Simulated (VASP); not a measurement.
All values below come from HSE06 screened hybrid, VASP's PBE PAW potentials (set 64) (plane waves; VASP).

VASP ran on this input.

**KPOINTS**
```
Automatic mesh
0
Gamma
1 1 1
0 0 0
```

### POSCAR
```
Ga35N36
1
    4.8683178927    -8.4321738171     0.0000000000
    4.8683178927     8.4321738171     0.0000000000
    0.0000000000     0.0000000000    10.5562839806
Ga N
35 36
Direct
  0.2222246035   0.1114346758   0.2506629085
  0.1105117833   0.2219470482   0.0000468145
  0.2223114118   0.1115291118   0.7493291346
  0.1139986840   0.2258056536   0.5000837148
  0.2228419264   0.4447005498   0.2508224608
  0.1104128836   0.5549760822   0.0001406429
  0.2263805399   0.4463232459   0.7486007419
  0.1139350382   0.5547296983   0.5001020880
  0.2222116314   0.7773714138   0.2506925752
  0.1109944557   0.8888056613   0.0003401527
  0.2221779143   0.7769547300   0.7493851792
  0.1108455775   0.8887246706   0.4998246848
  0.5544654864   0.1104939027   0.2524423349
  0.4445966135   0.2219916703   0.0002508081
  0.5549767386   0.1106245556   0.7492225245
  0.4447156460   0.2257880983   0.5000794892
  0.5546870048   0.4448718777   0.2508477092
  0.4444051070   0.5555002513   0.9945848291
  0.5530673829   0.4462676282   0.7487609221
  0.5547791889   0.7766087472   0.2508299285
  0.4445890696   0.8891189144   0.0001619269
  0.5531644974   0.7732436947   0.7486461466
  0.4446606512   0.8853804739   0.5000935079
  0.8891436244   0.1104858904   0.2523764941
  0.7776242464   0.2220369571   0.0008337813
  0.8887660873   0.1106739641   0.7492353311
  0.7774931833   0.2220568833   0.4990520950
  0.8890116494   0.4451949011   0.2523851997
  0.7776538609   0.5551163180   0.0003318935
  0.8886363394   0.4443716130   0.7492614588
  0.7735869544   0.5548185242   0.5001121237
  0.8883162158   0.7774669468   0.2506312283
  0.7777038218   0.8890569168   0.0002195225
  0.8878209261   0.7770276639   0.7494376472
  0.7737136433   0.8854390846   0.5001029029
  0.2216324285   0.1104098404   0.4389107490
  0.1101613482   0.2202844727   0.1873157330
  0.2218889940   0.1105764623   0.9378823090
  0.1106013191   0.2215800011   0.6888958849
  0.2016029992   0.4340968547   0.4312483125
  0.1101544249   0.5564724467   0.1873683708
  0.2184828465   0.4425079397   0.9400296012
  0.1104441373   0.5552162355   0.6889387479
  0.2216156314   0.7777993939   0.4389544022
  0.1109359263   0.8887294500   0.1887471212
  0.2217675475   0.7777463831   0.9379004226
  0.1107774179   0.8885153200   0.6885759049
  0.5538775878   0.1101343973   0.4403349103
  0.4431466633   0.2203425043   0.1874507699
  0.5558097303   0.1111312941   0.9379742543
  0.4440583615   0.2215499290   0.6889357851
  0.5652396174   0.4340749576   0.4313128251
  0.4440912444   0.5553988722   0.1847557335
  0.5571057118   0.4425450873   0.9401567193
  0.4442148559   0.5552627073   0.7082346868
  0.5654282838   0.7978916095   0.4312475440
  0.4430882072   0.8893762022   0.1873993274
  0.5571706275   0.7811504641   0.9401200147
  0.4440009457   0.8888522665   0.6889565973
  0.8892460329   0.1102523499   0.4403047173
  0.7775891916   0.2221130559   0.1896037319
  0.8883929803   0.1110998012   0.9379561666
  0.7774645710   0.2218983107   0.6882422292
  0.8892360159   0.4456687049   0.4403128977
  0.7792223625   0.5565306511   0.1875004614
  0.8883087350   0.4437679380   0.9380509106
  0.7777859439   0.5552743127   0.6889705717
  0.8891567480   0.7778520337   0.4389084999
  0.7793392042   0.8894065695   0.1874506216
  0.8891500573   0.7777786395   0.9379622554
  0.7779329112   0.8889025225   0.6889443069
```

**INCAR**
```
SYSTEM = Ga35N36
PREC = Normal; ENCUT = 400; LREAL = Auto
LASPH = .TRUE.; ISYM = 0; NELECT = 287.0
EDIFF = 1E-5; NELM = 50; NELMIN = 4
ALGO = Normal; LMAXMIX = 4
ISMEAR = 0; SIGMA = 0.05
GGA = PE; LHFCALC = .TRUE.; AEXX = 0.25
HFSCREEN = 0.2; PRECFOCK = Fast
ISPIN = 2; MAGMOM = 71*0.0141; NUPDOWN = 1
ISIF = 0
LWAVE = .FALSE.; LCHARG = .FALSE.; LORBIT = 10
```

POTCAR, in this order: Ga N (PBE.64 set). Program: vasp_gam. Read from the step before: WAVECAR.

The run wrote:

File OSZICAR:
```
       N       E                     dE             d eps       ncg     rms          rms(c)
DAV:   1    -0.510883077617E+03   -0.51088E+03   -0.22412E+01   729   0.125E+01    0.955E+00
DAV:   2    -0.511051341561E+03   -0.16826E+00   -0.73672E-01   855   0.151E+00    0.653E+00
DAV:   3    -0.511034080968E+03    0.17261E-01   -0.44348E-02   855   0.566E-01    0.434E+00
DAV:   4    -0.511102448762E+03   -0.68368E-01   -0.50195E-01  1026   0.176E+00    0.250E+00
DAV:   5    -0.511099412187E+03    0.30366E-02   -0.33262E-01   810   0.140E+00    0.154E+00
DAV:   6    -0.511090475456E+03    0.89367E-02   -0.67600E-02   828   0.638E-01    0.944E-01
DAV:   7    -0.511082949414E+03    0.75260E-02   -0.19049E-02   801   0.301E-01    0.506E-01
DAV:   8    -0.511080636930E+03    0.23125E-02   -0.46244E-03   819   0.144E-01    0.289E-01
DAV:   9    -0.511080030793E+03    0.60614E-03   -0.44291E-03   864   0.111E-01    0.182E-01
DAV:  10    -0.511080296449E+03   -0.26566E-03   -0.36360E-03   882   0.860E-02    0.136E-01
DAV:  11    -0.511080511412E+03   -0.21496E-03   -0.21461E-03   873   0.820E-02    0.995E-02
DAV:  12    -0.511080620288E+03   -0.10888E-03   -0.11937E-03   810   0.687E-02    0.741E-02
DAV:  13    -0.511080660834E+03   -0.40546E-04   -0.51265E-04   801   0.420E-02    0.604E-02
DAV:  14    -0.511080658164E+03    0.26703E-05   -0.30877E-04   882   0.339E-02    0.489E-02
DAV:  15    -0.511080650476E+03    0.76873E-05   -0.24625E-04   864   0.321E-02    0.408E-02
DAV:  16    -0.511080648027E+03    0.24493E-05   -0.19675E-04   819   0.277E-02    0.372E-02
DAV:  17    -0.511080648418E+03   -0.39098E-06   -0.18260E-04   738   0.259E-02    0.364E-02
DAV:  18    -0.511080649143E+03   -0.72435E-06   -0.19516E-04   837   0.281E-02    0.356E-02
DAV:  19    -0.511080650954E+03   -0.18110E-05   -0.19443E-04   810   0.283E-02    0.347E-02
DAV:  20    -0.511080652830E+03   -0.18762E-05   -0.17561E-04   747   0.264E-02    0.343E-02
DAV:  21    -0.511080654026E+03   -0.11957E-05   -0.17406E-04   774   0.262E-02    0.338E-02
DAV:  22    -0.511080654987E+03   -0.96148E-06   -0.16723E-04   765   0.258E-02    0.331E-02
DAV:  23    -0.511080655946E+03   -0.95920E-06   -0.16119E-04   765   0.253E-02    0.323E-02
DAV:  24    -0.511080656874E+03   -0.92806E-06   -0.15176E-04   747   0.244E-02    0.316E-02
DAV:  25    -0.511080657652E+03   -0.77819E-06   -0.14516E-04   756   0.238E-02    0.308E-02
DAV:  26    -0.511080658348E+03   -0.69582E-06   -0.13802E-04   747   0.233E-02    0.300E-02
DAV:  27    -0.511080659026E+03   -0.67777E-06   -0.13139E-04   738   0.227E-02    0.292E-02
DAV:  28    -0.511080659636E+03   -0.61019E-06   -0.12354E-04   729   0.220E-02    0.285E-02
DAV:  29    -0.511080660123E+03   -0.48716E-06   -0.11774E-04   711   0.216E-02    0.276E-02
DAV:  30    -0.511080660625E+03   -0.50196E-06   -0.11154E-04   720   0.211E-02    0.269E-02
DAV:  31    -0.511080661110E+03   -0.48415E-06   -0.10433E-04   702   0.203E-02    0.261E-02
DAV:  32    -0.511080661481E+03   -0.37120E-06   -0.98544E-05   675   0.198E-02
   1 F= -.51108066E+03 E0= -.51108066E+03  d E =-.100182E-11  mag=     1.0000
```

OUTCAR:
```
------------------------ aborting loop because EDIFF is reached ----------------------------------------
  volume of cell :      866.68
      direct lattice vectors                 reciprocal lattice vectors
     4.868317893 -8.432173817  0.000000000     0.102704879 -0.059296690  0.000000000
     4.868317893  8.432173817  0.000000000     0.102704879  0.059296690  0.000000000
     0.000000000  0.000000000 10.556283981     0.000000000  0.000000000  0.094730305
  FREE ENERGIE OF THE ION-ELECTRON SYSTEM (eV)
  ---------------------------------------------------
  free  energy   TOTEN  =      -511.0806614807 eV

  energy  without entropy=     -511.0806614807  energy(sigma->0) =     -511.08066148

  exchange ACFDT corr.  =         0.00000000  see jH, gK, PRB 81, 115126

 total charge

# of ion       s       p       d       tot
------------------------------------------
    1        1.018   1.411   0.388   2.816
    2        1.020   1.424   0.394   2.838
    3        1.018   1.414   0.390   2.822
    4        1.026   1.431   0.402   2.859
    5        1.019   1.412   0.395   2.827
    6        1.020   1.424   0.394   2.838
    7        1.020   1.431   0.406   2.856
    8        1.026   1.439   0.405   2.870
    9        1.018   1.411   0.388   2.817
   10        1.017   1.406   0.386   2.810
   11        1.018   1.413   0.389   2.820
   12        1.020   1.415   0.391   2.825
   13        1.015   1.395   0.381   2.791
   14        1.020   1.423   0.394   2.837
   15        1.018   1.413   0.390   2.820
   16        1.026   1.431   0.401   2.858
   17        1.019   1.413   0.395   2.827
   18        1.005   1.376   0.378   2.760
   19        1.020   1.431   0.406   2.857
   20        1.019   1.418   0.388   2.825
   21        1.020   1.422   0.393   2.835
   22        1.022   1.434   0.406   2.862
   23        1.027   1.442   0.397   2.867
   24        1.015   1.396   0.381   2.791
   25        1.015   1.401   0.384   2.800
   26        1.018   1.413   0.390   2.820
   27        1.013   1.394   0.380   2.786
   28        1.014   1.393   0.380   2.787
   29        1.021   1.424   0.394   2.839
   30        1.017   1.412   0.389   2.818
   31        1.026   1.439   0.404   2.870
   32        1.018   1.412   0.388   2.818
   33        1.020   1.423   0.393   2.836
   34        1.018   1.413   0.389   2.820
   35        1.027   1.443   0.397   2.867
   36        1.226   2.464   0.000   3.690
   37        1.228   2.461   0.000   3.689
   38        1.227   2.462   0.000   3.689
   39        1.226   2.464   0.000   3.690
   40        1.234   2.431   0.000   3.665
   41        1.228   2.462   0.000   3.690
   42        1.231   2.463   0.000   3.694
   43        1.226   2.464   0.000   3.690
   44        1.226   2.463   0.000   3.690
   45        1.227   2.462   0.000   3.689
   46        1.226   2.462   0.000   3.689
   47        1.227   2.462   0.000   3.689
   48        1.237   2.442   0.000   3.680
   49        1.228   2.462   0.000   3.689
   50        1.227   2.464   0.000   3.690
   51        1.226   2.464   0.000   3.690
   52        1.236   2.428   0.000   3.664
   53        1.228   2.449   0.000   3.677
   54        1.231   2.464   0.000   3.694
   55        1.226   2.470   0.000   3.696
   56        1.259   2.378   0.000   3.638
   57        1.228   2.462   0.000   3.690
   58        1.231   2.464   0.000   3.694
   59        1.226   2.464   0.000   3.690
   60        1.237   2.443   0.000   3.680
   61        1.226   2.456   0.000   3.682
   62        1.227   2.464   0.000   3.691
   63        1.226   2.463   0.000   3.690
   64        1.231   2.455   0.000   3.686
   65        1.228   2.462   0.000   3.690
   66        1.227   2.464   0.000   3.691
   67        1.226   2.464   0.000   3.690
   68        1.226   2.463   0.000   3.690
   69        1.227   2.462   0.000   3.690
   70        1.226   2.462   0.000   3.689
   71        1.226   2.464   0.000   3.690
--------------------------------------------------
tot         79.919 138.047  13.725 231.690

 magnetization (x)

# of ion       s       p       d       tot
------------------------------------------
    1        0.000   0.000   0.000   0.000
    2       -0.000  -0.000  -0.000  -0.000
    3       -0.000  -0.000   0.000  -0.000
    4       -0.004   0.001   0.005   0.002
    5       -0.001  -0.003   0.002  -0.002
    6       -0.000  -0.000   0.000   0.000
    7       -0.000   0.000   0.000   0.000
    8       -0.001  -0.002   0.001  -0.001
    9       -0.000  -0.000   0.000  -0.000
   10       -0.000  -0.000   0.000  -0.000
   11       -0.000  -0.000  -0.000  -0.000
   12       -0.000  -0.001   0.000  -0.001
   13       -0.001  -0.001  -0.000  -0.002
   14       -0.000  -0.000  -0.000  -0.000
...
```
(Selected blocks of OUTCAR.)

The cell is charged, with a uniform compensating background. The supercell is sampled at Γ alone, which is coarse: total energies, pressure and levels can be off, energies of defects by several tenths of an eV.

The cell is a supercell with a defect, built from GaN (wurtzite): vac_Ga, charge -2. The cell's shape comes from a PBE relaxation.
